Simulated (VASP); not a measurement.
All values below come from PBE GGA, VASP's PBE PAW potentials (set 64) (plane waves; VASP).

VASP ran on this input.

**KPOINTS**
```
Regular mesh
0
Gamma
  4 4 4
0 0 0
```

### INCAR
```
EDIFF  =  1E-6   ! SCF stop (eV)
SYSTEM  =  Fe2O3
ISIF  =  2   ! forces and stress, cell fixed
LASPH  =  .True.
ALGO  =  Normal
LORBIT  =  11   ! lm-projected
LWAVE  =  .False.
ENCUT  =  400
SIGMA  =  0.05
GGA  =  PE
ISPIN  =  2   ! spin-polarised
LREAL  =  .False.   ! projection in real space or not
NELM  =  100   ! most electronic steps
LMAXMIX  =  4
PREC  =  Accurate
LCHARG  =  .False.
ISMEAR  =  0
```

POSCAR:
```
Fe2O3
1
    2.5077610000     1.4478560000     4.5225620000
   -2.5077610000     1.4478560000     4.5225620000
    0.0000000000    -2.8957130000     4.5225620000
Fe O
4 6
Direct
  0.8548200000   0.8548200000   0.8548200000
  0.1451800000   0.1451800000   0.1451800000
  0.6451800000   0.6451800000   0.6451800000
  0.3548200000   0.3548200000   0.3548200000
  0.4446000000   0.7500000000   0.0554000000
  0.5554000000   0.2500000000   0.9446000000
  0.0554000000   0.4446000000   0.7500000000
  0.9446000000   0.5554000000   0.2500000000
  0.7500000000   0.0554000000   0.4446000000
  0.2500000000   0.9446000000   0.5554000000
```

POTCAR, in this order: Fe O (PBE.64 set). Program: vasp_std. The INCAR's line for the spin-polarised start is left out here.

The resulting files:

**OSZICAR**
```
       N       E                     dE             d eps       ncg     rms          rms(c)
DAV:   1     0.732089672522E+03    0.73209E+03   -0.26763E+04  2496   0.140E+03
DAV:   2     0.248977924140E+02   -0.70719E+03   -0.64055E+03  2640   0.398E+02
DAV:   3    -0.908032943768E+02   -0.11570E+03   -0.10804E+03  2936   0.184E+02
DAV:   4    -0.961187623032E+02   -0.53155E+01   -0.52778E+01  3072   0.434E+01
DAV:   5    -0.962924138126E+02   -0.17365E+00   -0.17350E+00  3080   0.696E+00    0.483E+01
DAV:   6    -0.830277962212E+02    0.13265E+02   -0.14323E+02  3520   0.127E+02    0.610E+01
DAV:   7    -0.749635654315E+02    0.80642E+01   -0.53068E+01  3440   0.116E+02    0.246E+01
DAV:   8    -0.738675802013E+02    0.10960E+01   -0.10234E+01  3640   0.303E+01    0.118E+01
DAV:   9    -0.743435052553E+02   -0.47593E+00   -0.25096E+00  4176   0.255E+01    0.108E+01
DAV:  10    -0.738105909045E+02    0.53291E+00   -0.94519E-01  3624   0.169E+01    0.350E+00
DAV:  11    -0.737610370151E+02    0.49554E-01   -0.37392E-01  3936   0.686E+00    0.608E-01
DAV:  12    -0.737662239121E+02   -0.51869E-02   -0.35779E-02  2872   0.131E+00    0.602E-01
DAV:  13    -0.737662792688E+02   -0.55357E-04   -0.43176E-03  3104   0.634E-01    0.280E-01
DAV:  14    -0.737669863723E+02   -0.70710E-03   -0.18979E-03  3376   0.666E-01    0.148E-01
DAV:  15    -0.737669399812E+02    0.46391E-04   -0.53180E-04  3560   0.234E-01    0.959E-02
DAV:  16    -0.737669585764E+02   -0.18595E-04   -0.14714E-04  3808   0.952E-02    0.606E-02
DAV:  17    -0.737669448443E+02    0.13732E-04   -0.15912E-04  3864   0.105E-01    0.294E-02
DAV:  18    -0.737669551459E+02   -0.10302E-04   -0.36306E-05  3048   0.755E-02    0.162E-02
DAV:  19    -0.737669562810E+02   -0.11351E-05   -0.84970E-06  2888   0.304E-02    0.476E-03
DAV:  20    -0.737669572789E+02   -0.99797E-06   -0.23288E-06  2048   0.107E-02
   1 F= -.73766957E+02 E0= -.73759229E+02  d E =-.154559E-01  mag=    12.9788
```

OUTCAR:
```
------------------------ aborting loop because EDIFF is reached ----------------------------------------
  FORCE on cell =-STRESS in cart. coord.  units (eV):
  Direction    XX          YY          ZZ          XY          YZ          ZX
  --------------------------------------------------------------------------------------
  Total       -5.3857345     -5.3857333     -4.4425468     -0.0000000      0.0000003      0.0000000
  in kB      -87.5806427    -87.5806239    -72.2429054     -0.0000000      0.0000053      0.0000000
  external PRESSURE =     -82.4680573 kB  Pullay stress =       0.0000000 kB
  volume of cell :       98.53
      direct lattice vectors                 reciprocal lattice vectors
     2.507761000  1.447856000  4.522562000     0.199381041  0.115112710  0.073704544
    -2.507761000  1.447856000  4.522562000    -0.199381041  0.115112710  0.073704544
     0.000000000 -2.895713000  4.522562000     0.000000000 -0.230225421  0.073704519
 POSITION                                       TOTAL-FORCE (eV/Angst)
 -----------------------------------------------------------------------------------
      0.00000     -0.00000     11.59793        -0.000000      0.000000     -0.907302
      0.00000     -0.00000      1.96976        -0.000000     -0.000000      0.907302
      0.00000     -0.00000      8.75360        -0.000000     -0.000000      0.907302
      0.00000     -0.00000      4.81409        -0.000000      0.000000     -0.907302
     -0.76587      1.56919      5.65320        -0.093876     -0.162598     -0.000000
      0.76587     -1.56919      7.91448         0.093876      0.162598     -0.000000
     -0.97602     -1.44786      5.65320         0.187752      0.000000      0.000000
      0.97602      1.44786      7.91448        -0.187752      0.000000      0.000000
      1.74189     -0.12133      5.65320        -0.093876      0.162598     -0.000000
     -1.74189      0.12133      7.91448         0.093876     -0.162598     -0.000000
 -----------------------------------------------------------------------------------
    total drift:                                0.000000     -0.000000     -0.000000
  FREE ENERGIE OF THE ION-ELECTRON SYSTEM (eV)
  ---------------------------------------------------
  free  energy   TOTEN  =       -73.7669572789 eV

  energy  without entropy=      -73.7515013800  energy(sigma->0) =      -73.75922933

 total charge

# of ion       s       p       d       tot
------------------------------------------
    1        0.369   0.532   6.041   6.942
    2        0.369   0.532   6.041   6.942
    3        0.369   0.532   6.041   6.942
    4        0.369   0.532   6.041   6.942
    5        1.599   3.424   0.000   5.023
    6        1.599   3.424   0.000   5.023
    7        1.599   3.424   0.000   5.023
    8        1.599   3.424   0.000   5.023
    9        1.599   3.424   0.000   5.023
   10        1.599   3.424   0.000   5.023
--------------------------------------------------
tot         11.069  22.671  24.164  57.904

 magnetization (x)

# of ion       s       p       d       tot
------------------------------------------
    1        0.024   0.034   2.912   2.970
    2        0.024   0.034   2.912   2.970
    3        0.024   0.034   2.912   2.970
    4        0.024   0.034   2.912   2.970
    5        0.020   0.105   0.000   0.125
    6        0.020   0.105   0.000   0.125
    7        0.020   0.105   0.000   0.125
    8        0.020   0.105   0.000   0.125
    9        0.020   0.105   0.000   0.125
   10        0.020   0.105   0.000   0.125
--------------------------------------------------
tot          0.217   0.765  11.647  12.629
```
(Selected blocks of OUTCAR.)

At this cut-off the stress carries a Pulay error, which pulls relaxed volumes low. The run has a spin-polarised start. Other spin orders were not tried in this run. This is hematite (R-3c), whose ground state is antiferromagnetic, so the energy, moments, forces and stress here belong to a ferromagnetic state that is not the ground state.

The structure comes from a computed database's Fe2O3 entry; how it stands against other phases isn't given here. The cell was not relaxed at this level. The k-mesh is coarse (spacing up to 0.38 per Å, 2π included), so the numbers may not be converged in it.
